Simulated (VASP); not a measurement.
Method: optB88-vdW, VASP's PBE PAW potentials (set 64) (plane waves; VASP 6.6.1).

VASP ran on this input.

KPOINTS:
```
k-points along high-symmetry lines
12
Line-mode
Reciprocal
  0.000000   0.000000   0.000000 ! GAMMA
 -0.500000  -0.500000  -0.500000 ! T

 -0.500000  -0.500000  -0.500000 ! T
 -0.239794  -0.760206  -0.500000 ! H_2

  0.239793  -0.500000  -0.239793 ! H_0
 -0.000000  -0.500000  -0.000000 ! L

 -0.000000  -0.500000  -0.000000 ! L
  0.000000   0.000000   0.000000 ! GAMMA

  0.000000   0.000000   0.000000 ! GAMMA
  0.369897  -0.369897   0.000000 ! S_0

 -0.000000  -0.630103  -0.369897 ! S_2
  0.000000  -0.500000  -0.500000 ! F

  0.000000  -0.500000  -0.500000 ! F
  0.000000   0.000000   0.000000 ! GAMMA
```

**INCAR**
```
SYSTEM  =  Sb
PREC  =  Accurate; ENCUT  =  520; LREAL  =  .FALSE.
LASPH  =  .TRUE.; ICHARG  =  11
EDIFF  =  1E-7; NELM  =  100; ALGO  =  Normal
LMAXMIX  =  4
ISMEAR  =  0; SIGMA  =  0.05
GGA  =  BO; LUSE_VDW  =  .TRUE.; AGGAC  =  0.0
PARAM1  =  0.1833333333; PARAM2  =  0.22
LWAVE  =  .FALSE.; LCHARG  =  .FALSE.; LORBIT  =  11
```

**POSCAR**
```
Sb
8.0775620
  0.4999999820  -0.2720361531   0.0001475169
  0.4999999820   0.2720361531   0.0001475169
  0.3518605786   0.0000000000   0.4474346640
Sb
2
direct
  0.2328643738   0.2328643738   0.2328643738
  0.7671356262   0.7671356262   0.7671356262
```

POTCAR, in this order: Sb (PBE.64 set). Program: vasp_std. Read from the step before: CHGCAR.

The resulting files:

### OSZICAR
```
       N       E                     dE             d eps       ncg     rms          rms(c)
DAV:   1     0.461585672500E+02    0.46159E+02   -0.37208E+03  1512   0.863E+02
DAV:   2    -0.643126539020E+00   -0.46802E+02   -0.45572E+02  2255   0.121E+02
DAV:   3    -0.245849609708E+01   -0.18154E+01   -0.17871E+01  1825   0.296E+01
DAV:   4    -0.247700559701E+01   -0.18509E-01   -0.18494E-01  1932   0.335E+00
DAV:   5    -0.247715211932E+01   -0.14652E-03   -0.14652E-03  1795   0.304E-01
DAV:   6    -0.247715449576E+01   -0.23764E-05   -0.23764E-05  1873   0.336E-02
DAV:   7    -0.247715455750E+01   -0.61739E-07   -0.61635E-07  1861   0.438E-03
   1 F= -.24771546E+01 E0= -.24766829E+01  d E =-.943363E-03
```

### OUTCAR
```
 val. band max:        6.2359047998   @ k =   0.0000  -0.5000   0.0000

 cond. band min:       6.3082894729   @ k =  -0.4527  -0.5473  -0.5000



 k-point     1 :       0.0000    0.0000    0.0000
  band No.  band energies     occupation
      1      -5.8459      2.00000
      2       1.2329      2.00000
      3       4.5537      2.00000
      4       4.7426      2.00000
      5       4.7426      2.00000
      6       8.4223      0.00000
      7       8.9964      0.00000
      8       8.9964      0.00000
      9      11.7111      0.00000

 k-point     2 :      -0.0455   -0.0455   -0.0455
  band No.  band energies     occupation
      1      -5.8287      2.00000
      2       1.1402      2.00000
      3       4.6163      2.00000
      4       4.7471      2.00000
      5       4.7471      2.00000
      6       8.4065      0.00000
      7       8.9332      0.00000
      8       8.9332      0.00000
      9      11.7347      0.00000

 k-point     3 :      -0.0909   -0.0909   -0.0909
  band No.  band energies     occupation
      1      -5.7772      2.00000
      2       0.8870      2.00000
      3       4.7607      2.00000
      4       4.7607      2.00000
      5       4.7787      2.00000
      6       8.3603      0.00000
      7       8.7576      0.00000
      8       8.7576      0.00000
      9      11.6414      0.00000

 k-point     4 :      -0.1364   -0.1364   -0.1364
  band No.  band energies     occupation
      1      -5.6923      2.00000
      2       0.5252      2.00000
      3       4.7841      2.00000
      4       4.7841      2.00000
      5       4.9887      2.00000
      6       8.2864      0.00000
      7       8.5032      0.00000
      8       8.5032      0.00000
      9      11.5007      0.00000

 k-point     5 :      -0.1818   -0.1818   -0.1818
  band No.  band energies     occupation
      1      -5.5752      2.00000
      2       0.1025      2.00000
      3       4.8183      2.00000
      4       4.8183      2.00000
...
```

The density is held fixed in this step, so its total energy and stress have no physical meaning. Unless said otherwise, spin-orbit coupling is left out, though it shifts the bands of the heavy elements here.

The bands have no gap: Sb comes out as a metal here. The "val. band max" and "cond. band min" lines only give the highest filled and lowest empty levels among the sampled k-points, so their difference isn't a band gap.

The material is Sb in the a7 structure. It was relaxed first, which changed the volume by +6 %.
